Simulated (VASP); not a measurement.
```
CELL_PARAMETERS angstrom
      4.78046     0.00000     0.00000
     -2.39023     4.14000     0.00000
      0.00000     0.00000    13.02016
ATOMIC_POSITIONS crystal
  Te 0.00000 0.00000 0.25000
  Te 0.00000 0.00000 0.75000
  Te 0.33333 0.66667 0.25000
  Te 0.66667 0.33333 0.75000
```

The base run (VASP): PBE GGA, plane waves, VASP's PBE PAW potentials (set 64). Numerical set-up: 400 eV cut-off, 5×5×2 Γ-centred mesh, Gaussian smearing of 0.050 eV, potentials Te.

The crystal is hypothetical: tellurium in the graphite structure, with flat honeycomb layers half of c apart. It isn't tellurium's stable form, which is built of helical chains.

One setting is varied; ΔE counts from the base run. The base run took about 50 core-seconds. Times come from single runs on busy shared machines, so they are rough: good to a factor of about 2.

Pressures at a finite cut-off, here 400 eV, hold a Pulay part, which wasn't tested here.

```csv
setting,cost over the base run,electronic steps,bands,ΔE (meV/atom),pressure (GPa)
NBANDS = 14,within a factor of 2,12,14,0.0,-
base run,reference,12,16,0.0,-
NBANDS = 20,within a factor of 2,13,20,0.0,-
NBANDS = 32,within a factor of 2,13,32,0.0,-
NBANDS = 13,about 2 times,…,13,…,-
```

Some entries are withheld; supply them.

- NBANDS = 13, electronic steps: 48
- NBANDS = 13, ΔE (meV/atom): 3.7

Left out are runs that failed, have no time on record or changed the cell.

The structure was generated, not measured.
